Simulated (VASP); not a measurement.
Crystal: Ga2AsN.

```
CELL_PARAMETERS angstrom
0.00000 -2.56430 -2.56430
-2.56430 0.00000 -2.56430
2.56430 2.56430 -5.12859
ATOMIC_POSITIONS crystal
Ga 0.50000 0.50000 0.50000
Ga 0.00000 0.00000 0.00000
N 0.87500 0.87500 0.37500
As 0.37500 0.37500 0.87500
```

The cell comes from a database or a generator and needn't be the stable form of this composition.

```yaml
Program: VASP 6.6.1
Task: relaxation of cell and atoms
Functional: r2SCAN
Potentials_or_basis: VASP PAW PBE potentials, release 64 (Ga_d, N, As)
Cutoff: 600 eV
k_mesh: 8 × 8 × 8
Occupations: gaussian, width 0.02 eV
Spin: no spin polarisation
```

At the start: pressure 4.9 GPa; volume 16.86 Å³/atom.

**Question.** How do energy, volume and symmetry change on relaxing?

**Answer.** Over 12 steps the energy falls by 274.1 meV/atom and the volume is 16.77 Å³/atom (-0.5 %); space group R3m (No. 160, to 0.05 Å).

The path:
| step | energy change (eV) | largest force (eV/Å) | pressure (GPa) | volume (Å³) |
| --- | --- | --- | --- | --- |
| 1 | 0.0000 | 4.4312 | 4.88 | 67.45 |
| 2 | -0.9084 | 1.1691 | -6.32 | 72.58 |
| 3 | -0.9090 | 1.1090 | -6.45 | 72.71 |
| 4 | -1.0148 | 1.2261 | 2.72 | 66.26 |
| 5 | -1.0556 | 0.4836 | -0.87 | 68.30 |
| 6 | -1.0906 | 0.3294 | 0.40 | 66.98 |
| 7 | -1.0913 | 0.3072 | 0.62 | 66.79 |
| 8 | -1.0961 | 0.1012 | -0.21 | 67.13 |
| 9 | -1.0963 | 0.0706 | -0.04 | 67.07 |
| 10 | -1.0965 | 0.0116 | 0.02 | 67.04 |
| 11 | -1.0965 | 0.0173 | 0.05 | 67.03 |
| 12 | -1.0965 | 0.0076 | -0.06 | 67.08 |

Final structure:
```
Ga N As
1.0
     0.00000   -2.54301   -2.54301
    -2.54301    0.00000   -2.54301
     2.60997    2.60997   -5.15298
Ga N As
2 1 1
Direct
  0.51279 0.51279 0.46164
  0.98448 0.98448 0.04655
  0.87579 0.87579 0.37263
  0.37694 0.37694 0.86919
```

Caveat: the PAW data sets were made with another functional, which shifts forces and pressure a little.

Time and hardware: the r2SCAN cell relaxation behind this (4 atoms in its input) took 60 min of wall time on one MPI rank of AMD EPYC 7R13 (Zen 3). The command was `mpirun -np 1 vasp_std > vasp.out`. The host was shared with other jobs, which can slow a run.
